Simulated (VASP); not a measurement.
# H20C7O11 in VASP: further runs

Runs on H20C7O11. Level: PBE+D3(BJ). Tasks: single point.

All numbers are computed with VASP 6.6.1; they aren't measurements. Logs are shortened: lines on timing, memory, paths and dates and some standing lists are left out, and cuts for length are marked.

### 1 The cell of the first run

The cell holds a disordered packing, 38 atoms: a = 7.415 Å, b = 7.415 Å, c = 7.415 Å, α = 90.00°, β = 90.00°, γ = 90.00°.

### 2 Single point, PBE+D3(BJ)

INCAR

```
PREC = Accurate ; ENCUT = 520
EDIFF = 1E-6 ; ISMEAR = -1
SIGMA = 0.05 ; LREAL = Auto
LASPH = True ; NELM = 120
ALGO = Normal ; ISIF = 2
LWAVE = False ; LCHARG = False
GGA = PE ; IVDW = 12
NBANDS = 82 ; GGA_COMPAT = False
```

KPOINTS

```
regular mesh
0
Gamma
  1 1 1
```

POSCAR

```
H20C7O11
1.0
    7.4150410000      0.0000000000      0.0000000000
    0.0000000000      7.4150410000      0.0000000000
    0.0000000000      0.0000000000      7.4150410000
C O H
7 11 20
Direct
    0.4731598922      0.4992420136      0.9723614475
    0.3128910548      0.3943066532      0.5159378080
    0.9189429971      0.6614663358      0.7002793376
    0.4297481295      0.9541686958      0.6455931936
    0.6515270785      0.0417934304      0.1893988179
    0.9218829673      0.4031939945      0.2231545314
    0.1678749989      0.8654436300      0.1540787165
    0.3824253972      0.3320682920      0.9663601321
    0.4792016659      0.4087367824      0.4184467760
    0.9809116362      0.7880199179      0.5790932242
    0.2618866167      1.0067510079      0.6743725355
    0.4674957293      0.8085997097      0.5841639986
    0.6372318103     -0.0803906546      0.0568978648
    0.7611556025      0.0273093568      0.3146981925
    0.8302044453      0.3717309183      0.3740909861
    0.9691247830      0.2919066799      0.1111389674
    0.1988390894      1.0368789599      0.1953192167
    0.0384893354      0.7906497078      0.0903029397
    0.6127005906      0.4694512141      0.9345329311
    0.2572473976      0.3544956798      1.0092459367
    0.4092357682      0.5941706863      0.8746681239
    0.4680756317      0.5654857471      1.1030148046
    0.2368159529      0.2763976625      0.4520946007
    0.5268615507      0.5325122275      0.4487635335
    0.3465119074      0.3569636365      0.6533072440
    0.2296008882      0.5255129405      0.4994038469
    1.0377420705      0.5781491970      0.7358961333
    0.8721462228      0.8498402099      0.5250544131
    0.8551132758      0.7155590913      0.8204809656
    0.8151000109      0.5755328932      0.6413180993
    0.1722714682      0.9219773701      0.6192818084
    0.5285607996      1.0691646884      0.6782565329
    0.7170830208     -0.1771804094      0.0676462881
    0.5523367976      0.1550092575      0.1768432568
    0.8065902805      0.2347121209      0.3733897088
    0.9309860863      0.5482100504      0.1925141075
    0.1023460288      1.1211536120      0.1627367940
    0.2829114498      0.7869005714      0.2036266556
```

Potentials or basis: VASP PAW PBE potentials, release 64 (C, O, H).

Started as:

```console
$ cat potpaw_PBE.64/C/POTCAR potpaw_PBE.64/O/POTCAR potpaw_PBE.64/H/POTCAR > POTCAR
$ mpirun -np 1 vasp_gam > vasp.out
```

OUTCAR:

```text
PREC = Accurate
   ENCUT = 520
   EDIFF = 1E-6
   ISMEAR = -1
   LREAL = Auto
   LASPH = True
   NELM = 120
   ISIF = 2
   GGA = PE
   IVDW = 12
 IVDW          = 12

 ion  position               nearest neighbor table
   1  0.473  0.499  0.972-  22 1.09  19 1.09  21 1.12   8 1.41
   2  0.313  0.394  0.516-  25 1.08  23 1.14  26 1.16   9 1.43
   3  0.919  0.661  0.700-  29 1.09  30 1.09  27 1.11  10 1.38
   4  0.430  0.954  0.646-  32 1.15  12 1.20  11 1.32
   5  0.652  0.042  0.189-  34 1.12  14 1.24  13 1.34
   6  0.922  0.403  0.223-  36 1.10  16 1.22  15 1.33
   7  0.168  0.865  0.154-  38 1.10  18 1.20  17 1.33
   8  0.382  0.332  0.966-  20 1.00   1 1.41
   9  0.479  0.409  0.418-  24 1.01   2 1.43
  10  0.981  0.788  0.579-  28 1.01   3 1.38
  11  0.262  0.007  0.674-  31 1.00   4 1.32
  12  0.467  0.809  0.584-   4 1.20
  13  0.637  0.920  0.057-  33 0.93   5 1.34
  14  0.761  0.027  0.315-   5 1.24
  15  0.830  0.372  0.374-  35 1.03   6 1.33
  16  0.969  0.292  0.111-   6 1.22
  17  0.199  0.037  0.195-  37 0.98   7 1.33
[... 19 lines left out ...]
  37  0.102  0.121  0.163-  17 0.98
  38  0.283  0.787  0.204-   7 1.10

  LATTYP: Found a simple cubic cell.
 ALAT       =     7.4150410000

  Lattice vectors:

 A1 = (   7.4150410000,   0.0000000000,   0.0000000000)
 A2 = (   0.0000000000,   7.4150410000,   0.0000000000)
 A3 = (   0.0000000000,   0.0000000000,   7.4150410000)

Analysis of symmetry for initial positions (statically):
=====================================================================
 Subroutine PRICEL returns:
 Original cell was already a primitive cell.

 Routine SETGRP: Setting up the symmetry group for a
 simple cubic supercell.

 Subroutine GETGRP returns: Found  1 space group operations
 (whereof  1 operations were pure point group operations)
 out of a pool of 48 trial point group operations.

The static configuration has the point symmetry C_1 .

Analysis of symmetry for dynamics (positions and initial velocities):
=====================================================================
 Subroutine PRICEL returns:
 Original cell was already a primitive cell.

 Routine SETGRP: Setting up the symmetry group for a
 simple cubic supercell.

 Subroutine GETGRP returns: Found  1 space group operations
 (whereof  1 operations were pure point group operations)
 out of a pool of 48 trial point group operations.

[... 149 lines left out ...]
   LREAL  =      T    real-space projection
   EDIFFG = 0.1E-04   stopping-criterion for IOM
   NSW    =      0    number of steps for IOM
   IBRION =     -1    ionic relax: 0-MD 1-quasi-New 2-CG
   NFREE  =      0    steps in history (QN), initial steepest desc. (CG)
   ISIF   =      2    stress and relaxation
   ISYM   =      2    0-nonsym 1-usesym 2-fastsym
   POTIM  = 0.5000    time-step for ionic-motion
   TEBEG  =    0.0;   TEEND  =   0.0 temperature during run
   PSTRESS=    0.0 pullay stress
   NELECT =     114.0000    total number of electrons
   NUPDOWN=      -1.0000    fix difference up-down
   EMIN   =  10.00;   EMAX   =-10.00  energy-range for DOS
   EFERMI =   0.00;   METHOD = LEGACY
   ISMEAR =    -1;   SIGMA  =   0.05  broadening in eV -4-tet -1-fermi 0-gaus
   EFERMI_NEDOS =   21; number of points for ismear=-14 and -15
   IALGO  =     38    algorithm
   IMIX   =      4    mixing-type and parameters
     AMIX     =   0.40;   BMIX     =  1.00
     AMIX_MAG =   1.60;   BMIX_MAG =  1.00
  volume/ion in A,a.u.               =      10.73        72.40
  Fermi-wavevector in a.u.,A,eV,Ry     =   1.070524  2.022996 15.592558  1.146021
  Thomas-Fermi vector in A             =   2.206236
   LORBIT       =      0    0 simple, 1 ext, 2 COOP (PROOUT), +10 PAW based schemes
   GGA     = PE    functional components
   LHFCALC =     F    Hartree Fock is set to
   AEXX    =    0.0000 exact exchange contribution
   IVDW    =    12    specifies the selected vdW correction
   LEPSILON=     F    determine dielectric tensor
   LRPA    =     F    only Hartree local field effects (RPA)
 non-spin polarized calculation
  energy-cutoff  :      520.00
  volume of cell :      407.70
 maximum number of plane-waves:      5534
 NGX is ok and might be reduce to    54
   NGX = 27   NGY = 27   NGZ = 27

 number of electron     114.0000004 magnetization

 Free energy of the ion-electron system (eV)
  ---------------------------------------------------
  ext. energy  EPLUGINS =         0.00000000
  ---------------------------------------------------
  free energy    TOTEN  =      -211.16660316 eV

  energy without entropy =     -211.16660316  energy(sigma->0) =     -211.16660316

 E-fermi :  -0.7516     XC(G=0):  -7.1647

 val. band max:       -1.9507980603   @ k =   0.0000   0.0000   0.0000
 cond. band min:       1.6022459266   @ k =   0.0000   0.0000   0.0000
 fundamental gap:      3.5530439869
 Fermi energy:        -0.7515899753

 k-point     1 :       0.0000    0.0000    0.0000
  band No.  band energies     occupation
      1     -24.7443      2.00000
      2     -24.2657      2.00000
      3     -23.9643      2.00000
      4     -23.8774      2.00000
      5     -22.5096      2.00000
      6     -22.2924      2.00000
[... 61 lines left out ...]
     68       5.6436      0.00000
     69       5.7599      0.00000
 [bands above 69 left out]

------------------------ aborting loop because EDIFF is reached ----------------------------------------

 Edisp (eV)   -1.69523

 E8    (eV) :    -0.3821

  FORCE on cell =-STRESS in cart. coord.  units (eV):
  Direction    XX          YY          ZZ          XY          YZ          ZX
  --------------------------------------------------------------------------------------
  -------------------------------------------------------------------------------------
  Total      -0.02071     2.48165     2.93483    -0.14186    -1.36137    -2.01693
  in kB      -0.08137     9.75238    11.53330    -0.55747    -5.34990    -7.92613
  external pressure =        7.07 kB  Pullay stress =        0.00 kB

 VOLUME and BASIS-vectors are now :
 -----------------------------------------------------------------------------
  energy-cutoff  :      520.00
  volume of cell :      407.70
      direct lattice vectors                 reciprocal lattice vectors
     7.415041000  0.000000000  0.000000000     0.134861021  0.000000000  0.000000000
     0.000000000  7.415041000  0.000000000     0.000000000  0.134861021  0.000000000
     0.000000000  0.000000000  7.415041000     0.000000000  0.000000000  0.134861021

 POSITION                                       TOTAL-FORCE (eV/Angst)
 -----------------------------------------------------------------------------------
      3.50850      3.70190      7.21010        -0.310188      0.613425     -0.921230
      2.32010      2.92380      3.82570        -1.134644      0.044113     -1.389209
      6.81400      4.90480      5.19260        -0.099260     -1.863538      0.917869
      3.18660      7.07520      4.78710         0.002057      1.902977      0.348443
      4.83110      0.30990      1.40440         0.102937     -0.459037      0.161838
      6.83580      2.98970      1.65470        -1.371887      1.443332      0.409559
[... 30 lines left out ...]
      0.75890      0.89836      1.20670        -0.930075      0.387834     -0.382344
      2.09780      5.83490      1.50990         0.441944     -0.182866     -0.049068
 -----------------------------------------------------------------------------------
    total drift:                               -0.000986      0.019381      0.002696

  FREE ENERGIE OF THE ION-ELECTRON SYSTEM (eV)
  ---------------------------------------------------
  free  energy   TOTEN  =      -212.8618334064 eV

  energy  without entropy=     -212.8618334063  energy(sigma->0) =     -212.86183341
```

Wall time 2.5 min (1 thread of Intel Xeon 8259CL, shared host); peak memory 0.4 GiB.

Results:

```
Free energy                : -212.8618 eV
Pressure                   : 0.7 GPa
Largest force              : 3.261 eV/Å
Band gap on the k mesh     : 3.55 eV
Dispersion energy per atom : -0.045 eV
```

Forces on the atoms (eV/Å):
```
C   -0.310  0.613 -0.921
C   -1.135  0.044 -1.389
C   -0.099 -1.864  0.918
C    0.002  1.903  0.348
C    0.103 -0.459  0.162
C   -1.372  1.443  0.410
C    1.435 -0.037  1.361
O   -1.087 -0.311  0.734
O    0.409  1.555 -0.052
O   -0.916  2.214 -1.836
O   -0.406  0.648  0.129
O    1.117 -1.561 -0.718
O   -2.207  2.394 -0.177
O   -0.369  0.119 -0.119
O    0.832 -0.823 -0.503
O    0.811 -0.815 -0.588
O    0.526 -0.453  0.031
O   -1.535  0.034 -0.872
H    0.163  0.249 -0.073
H    0.688 -0.386 -0.358
H    0.499 -0.120  0.037
H    0.111 -0.058  0.589
H    0.510  1.059  0.588
H   -0.344 -1.341 -0.280
H   -0.491  0.222  0.610
H    0.717 -1.362  0.451
H   -0.460  0.068  0.224
H    1.290 -0.421  0.291
H    0.209  0.502  0.492
H    0.001 -0.378 -0.318
H   -0.150 -0.319  0.346
H   -0.642 -1.013 -0.056
H    2.041 -1.690  0.512
H    0.343 -0.413 -0.209
H   -0.171  0.397  0.368
H    0.376  0.152  0.300
H   -0.930  0.388 -0.382
H    0.442 -0.183 -0.049
```

Stress tensor (GPa, compression positive):
```
-0.01 -0.06 -0.79
-0.06  0.98 -0.53
-0.79 -0.53  1.15
```

Caveat: the k points lie up to 0.85 Å⁻¹ apart.

[end of part 1 of 2]
